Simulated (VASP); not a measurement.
Crystal: In3SbO4.

```
In Sb O
1.0
    -3.32564    3.32564    3.32564
     3.32564   -3.32564    3.32564
     3.32564    3.32564   -3.32564
In Sb O
3 1 4
Direct
  0.00000 0.50000 0.50000
  0.50000 0.00000 0.50000
  0.50000 0.50000 0.00000
  0.00000 0.00000 0.00000
  0.33400 0.33400 0.33400
  0.66600 0.00000 0.00000
  0.00000 0.00000 0.66600
  0.00000 0.66600 0.00000
```

The cell was built by a generator and needn't be a form met in nature.

| Property | Result |
| --- | --- |
| Program | VASP 6.6.1 |
| Task | relaxation of cell and atoms |
| Functional | PBE |
| Potentials or basis | VASP PAW PBE potentials, release 64 (In_d, Sb, O) |
| Cutoff | 520 eV |
| k mesh | 3 × 3 × 3 |
| Occupations | gaussian, width 0.15 eV |
| Spin | no spin polarisation |

At the start: pressure 3.7 GPa; volume 18.39 Å³/atom.

Problem. Where does the relaxation end?

Solution. Over 5 steps the energy falls by 22.4 meV/atom and the volume is 20.10 Å³/atom (+9.3 %); space group I-43m (No. 217, to 0.05 Å).

Step by step:
```
step  energy change (eV)  largest force (eV/Å)  pressure (GPa)  volume (Å³)
   1              0.0000                0.2157            3.66       147.12
   2             -0.0996                0.8100           -0.66       156.26
   3             -0.0996                0.7909           -0.45       155.99
   4             -0.1762                0.1024            0.22       160.00
   5             -0.1789                0.0460            0.47       160.84
```

Final structure:
```cif
data_structure
_symmetry_space_group_name_H-M 'P 1'
_symmetry_Int_Tables_number 1
_cell_length_a 5.9338
_cell_length_b 5.9338
_cell_length_c 5.9338
_cell_angle_alpha 109.471
_cell_angle_beta 109.471
_cell_angle_gamma 109.471
_cell_volume 160.84
loop_
_atom_site_label
_atom_site_type_symbol
_atom_site_fract_x
_atom_site_fract_y
_atom_site_fract_z
_atom_site_occupancy
In1 In 0.00000 0.50000 0.50000 1
In2 In 0.50000 0.00000 0.50000 1
In3 In 0.50000 0.50000 0.00000 1
Sb1 Sb 0.00000 0.00000 0.00000 1
O1 O 0.32330 0.32330 0.32330 1
O2 O 0.67670 0.00000 0.00000 1
O3 O 0.00000 0.00000 0.67670 1
O4 O 0.00000 0.67670 0.00000 1
```

Caveat: the k mesh is coarse (spacing up to 0.45 Å⁻¹), so the values aren't converged; the relaxation stopped at a loose force limit of 0.08 eV/Å, so its end isn't a converged minimum.

The PBE cell relaxation behind this (8 atoms in its input) took 75 s of wall time on one MPI rank of Intel Xeon Platinum 8259CL (Skylake/Cascade Lake). Launch command: `mpirun -np 1 vasp_std > vasp.out`. The host was shared with other jobs.
